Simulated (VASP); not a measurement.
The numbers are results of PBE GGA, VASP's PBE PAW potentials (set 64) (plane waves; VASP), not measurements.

VASP input:

### INCAR
```
SYSTEM=AlN
PREC=Accurate; ENCUT=600; LREAL=.False.
LASPH=.True.
EDIFF=1E-7; NELM=100; ALGO=Normal
ISMEAR=0; SIGMA=0.05
GGA=PE
ISIF=2
LWAVE=.False.; LCHARG=.False.
```

POSCAR:
```
AlN
3.1302690
  0.4999859667  -0.8660010955   0.0074997895
  0.4999859667   0.8660010955   0.0074997895
  0.0240158126   0.0000000000   1.6010541760
Al N
2 2
Cartesian
  0.5119950551  -0.2886676092   0.8081056839
  0.4999871488   0.2886676092   0.0075785960
  0.5211667313  -0.2886676092   1.4195507662
  0.5091588250   0.2886676092   0.6190236783
```

KPOINTS:
```
Automatic mesh
0
gamma
8 8 4
```

POTCAR, in this order: Al N (PBE.64 set). Program: vasp_std.

Q: What will the output report for the number of irreducible k-points (NKPTS), number of bands (NBANDS), largest plane-wave count, number of space-group operations, FFT grid (NGX, NGY, NGZ)?

A: 
```json
{
 "number of irreducible k-points (NKPTS)": "78",
 "number of bands (NBANDS)": "12",
 "largest_plane_wave_count": "1436",
 "number_of_space_group_operations": "2",
 "FFT grid (NGX, NGY, NGZ)": "28 × 28 × 40"
}
```

The compound is AlN in the wurtzite structure. This cell was strained or had an atom moved on purpose.
